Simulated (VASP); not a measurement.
# GeCl2: band edges, masses and strain, part 3 of 8

The runs below take GeCl2 at its given cell and follow the band edges through several levels. The cell is generated by rule, not measured, and may not be a known phase.

VASP 6.6.1, plane waves and PAW; the level of theory is named at each step.

Still holding for the runs below: LASPH is switched on together with spin-orbit coupling, so the change from the scalar run holds both.

So far, least gap on mesh and path (eV): step 3 (bands on a dense mesh, LDA) 1.71; step 5 (bands with spin-orbit coupling, LDA, spin-orbit coupling) 1.71.

**6. Effective masses with spin-orbit coupling**

Level of this step: LDA, spin-orbit coupling; plane waves and PAW (Ge_d, Cl); invented cell (VASP).

The masses are taken again with the coupling, at the edges of the step before.

Input file INCAR:

```
SYSTEM = GeCl2
PREC = Accurate
ENCUT = 410
EDIFF = 1E-08
NELM = 100
ISMEAR = 0
SIGMA = 0.02
LREAL = .FALSE.
ALGO = Normal
GGA = CA
LNONCOLLINEAR = .TRUE.
MAGMOM = 0 0 0 0 0 0 0 0 0
NBANDS = 40
GGA_COMPAT = .FALSE.
LASPH = .TRUE.
LSORBIT = .TRUE.
LORBIT = 11
LWAVE = .FALSE.
LCHARG = .FALSE.
KPAR = 4
```

Input file POSCAR:

```
GeCl2
1.0
    0.0000000000      3.0502600000      3.0502600000
    3.0502600000      0.0000000000      3.0502600000
    3.0502600000      3.0502600000      0.0000000000
Ge Cl
1 2
Direct
    0.0000000000      0.0000000000      0.0000000000
    0.2500000000      0.2500000000      0.2500000000
    0.7500000000      0.7500000000      0.7500000000
```

Input file KPOINTS:

```
Automatic mesh
0
Gamma
8 8 8
0 0 0
```

Input file KPOINTS_OPT:

```
points round the band edges
26
Reciprocal
  0.5000000000   0.0000000000   0.0000000000 1
  0.1666666700   0.0000000000   0.1666666700 1
  0.5000000000  -0.0038837117  -0.0038837117 1
  0.5000000000   0.0038837117   0.0038837117 1
  0.4961162883   0.0000000000  -0.0038837117 1
  0.5038837117   0.0000000000   0.0038837117 1
  0.4961162883  -0.0038837117   0.0000000000 1
  0.5038837117   0.0038837117   0.0000000000 1
  0.5000000000  -0.0145639187  -0.0145639187 1
  0.5000000000   0.0145639187   0.0145639187 1
  0.4854360813   0.0000000000  -0.0145639187 1
  0.5145639187   0.0000000000   0.0145639187 1
  0.4854360813  -0.0145639187   0.0000000000 1
  0.5145639187   0.0145639187   0.0000000000 1
  0.1666666700  -0.0038837117   0.1627829583 1
  0.1666666700   0.0038837117   0.1705503817 1
  0.1627829583   0.0000000000   0.1627829583 1
  0.1705503817   0.0000000000   0.1705503817 1
  0.1627829583  -0.0038837117   0.1666666700 1
  0.1705503817   0.0038837117   0.1666666700 1
  0.1666666700  -0.0145639187   0.1521027513 1
  0.1666666700   0.0145639187   0.1812305887 1
  0.1521027513   0.0000000000   0.1521027513 1
  0.1812305887   0.0000000000   0.1812305887 1
  0.1521027513  -0.0145639187   0.1666666700 1
  0.1812305887   0.0145639187   0.1666666700 1
```

PAW data sets: Ge_d and Cl (LDA family, release 64).

On the command line:

```bash
> mpirun -np 4 vasp_ncl
```

Output:

```text
[... set-up lines as in an earlier step ...]
 entering main loop
       N       E                     dE             d eps       ncg     rms          rms(c)
[... 11 cycles as in an earlier step ...]
DAV:  12    -0.114044100783E+02   -0.92461E-06   -0.32583E-06  2840   0.183E-02    0.472E-03
DAV:  13    -0.114044097219E+02    0.35641E-06   -0.15462E-06  3088   0.219E-02    0.165E-03
DAV:  14    -0.114044097673E+02   -0.45436E-07   -0.25387E-07  2896   0.426E-03    0.921E-04
DAV:  15    -0.114044097630E+02    0.42646E-08   -0.20291E-08  2384   0.248E-03
   1 F= -.11404410E+02 E0= -.11404410E+02  d E =-.919952E-15  mag=     0.0000     0.0000     0.0000
 Start KPOINTS_OPT (optional k-point list driver)
k-point batch [1-26\26]
       N       E                     dE             ncg
DAV:   1     0.146302242082E+04   -0.85301E+04     2832
DAV:   2    -0.461775414277E+04   -0.60808E+04     2144
DAV:   3    -0.580695498145E+04   -0.11892E+04     2480
DAV:   4    -0.587896549950E+04   -0.72011E+02     2352
DAV:   5    -0.588095737173E+04   -0.19919E+01     2384
DAV:   6    -0.588102922125E+04   -0.71850E-01     2384
DAV:   7    -0.588103264156E+04   -0.34203E-02     2464
DAV:   8    -0.588103283414E+04   -0.19258E-03     2456
DAV:   9    -0.588103284492E+04   -0.10770E-04     2368
DAV:  10    -0.588103284555E+04   -0.63019E-06     1936
DAV:  11    -0.588103284559E+04   -0.41860E-07     1808
DAV:  12    -0.588103284559E+04   -0.18917E-08     1208
```

The job ended after 68 s (4 MPI ranks of Intel Xeon Platinum 8488C (Sapphire Rapids), shared host; peak memory 1.1 GiB).

Parts of OUTCAR (step 6):

```text
   NELECT =      28.0000    total number of electrons

 E-fermi :   4.7410

 k-point     1 :       0.0000    0.0000    0.0000
  band No.  band energies     occupation
    ...
     24       2.0311      1.00000
     25       2.1938      1.00000
     26       2.1938      1.00000
     27       2.1938      1.00000
     28       2.1938      1.00000
     29       6.4859      0.00000
     30       6.4859      0.00000
     31       6.6752      0.00000
     32       6.6752      0.00000
     33       6.6752      0.00000
    ...

  Total        3.9711210      3.9711210      3.9711210     -0.0000000      0.0000000      0.0000000
  in kB      112.0941970    112.0941970    112.0941970     -0.0000000      0.0000000      0.0000000
  external PRESSURE =     112.0941970 kB  Pullay stress =       0.0000000 kB

 POSITION                                       TOTAL-FORCE (eV/Angst)
 -----------------------------------------------------------------------------------
      0.00000      0.00000      0.00000         0.000000     -0.000000     -0.000000
      1.52513      1.52513      1.52513        -0.000000     -0.000000     -0.000000
      4.57539      4.57539      4.57539         0.000000      0.000000      0.000000
 -----------------------------------------------------------------------------------
    total drift:                               -0.000000      0.000000      0.000000

  FREE ENERGIE OF THE ION-ELECTRON SYSTEM (eV)
  ---------------------------------------------------
  free  energy   TOTEN  =       -11.4044097630 eV

  energy  without entropy=      -11.4044097630  energy(sigma->0) =      -11.40440976

 Spin-Orbit-Coupling matrix elements
 Ion:    1  E_soc:     -0.0113093
 Ion:    2  E_soc:     -0.0032697
 Ion:    3  E_soc:     -0.0032697

 magnetization (x)
# of ion       s       p       d       tot
------------------------------------------
    1        0.000   0.000   0.000   0.000
    2       -0.000   0.000   0.000   0.000
    3       -0.000   0.000   0.000   0.000
--------------------------------------------------
tot         -0.000   0.000   0.000   0.000

 magnetization (y)
# of ion       s       p       d       tot
------------------------------------------
    1       -0.000  -0.000  -0.000  -0.000
    2        0.000   0.000   0.000   0.000
    3       -0.000   0.000   0.000   0.000
--------------------------------------------------
tot         -0.000   0.000  -0.000   0.000

[... 10 parts as in an earlier step ...]

[... 8 further parts left out ...]
```

Numbers from this step:

```
SCF cycles   : 15
Fermi energy : 4.741 eV
pressure     : 11.21 GPa
```

The spin moment in the PAW sphere vanishes on all atoms.

On-site spin-orbit energy by atom:

```tsv
atom	on-site spin-orbit energy (eV)
Ge1	-0.0113
Cl2	-0.0033
Cl3	-0.0033
```

Central differences; holes have negative curvature. Effective masses along the Cartesian axes:

```tsv
edge	band from the gap	direction	step (Å⁻¹)	mass (electron masses)
VBM	-1	x	0.008	-0.7927
VBM	-2	x	0.008	-0.7927
VBM	-1	y	0.008	-0.7927
VBM	-2	y	0.008	-0.7927
VBM	-1	z	0.008	-0.7927
VBM	-2	z	0.008	-0.7927
VBM	-1	x	0.03	-0.7945
VBM	-2	x	0.03	-0.7945
VBM	-1	y	0.03	-0.7945
VBM	-2	y	0.03	-0.7945
VBM	-1	z	0.03	-0.7945
VBM	-2	z	0.03	-0.7945
CBM	1	x	0.008	0.3272
CBM	2	x	0.008	0.3272
CBM	1	y	0.008	0.7848
CBM	2	y	0.008	0.7848
CBM	1	z	0.008	0.3272
CBM	2	z	0.008	0.3272
CBM	1	x	0.03	0.3293
CBM	2	x	0.03	0.3293
CBM	1	y	0.03	0.7958
CBM	2	y	0.03	0.7958
CBM	1	z	0.03	0.3293
CBM	2	z	0.03	0.3293
```

(Continued in part 4 of 8.)

[Lines on the potential files, build, host, timing and source positions are cut from VASP's logs without a mark.]

[Logs are printed without paths, hosts, clocks, repeated set-up lines and the standing remarks that a program may print on its own settings, such as how far it seeks lower states.]

[Hosts, paths, dates, database ids (printed as entryN), source tags and the programs' standing remarks are cut or masked in the printed files.]

[In band tables of VASP the shares of atoms and orbitals are scaled to a sum of 1 inside the atoms' spheres.]
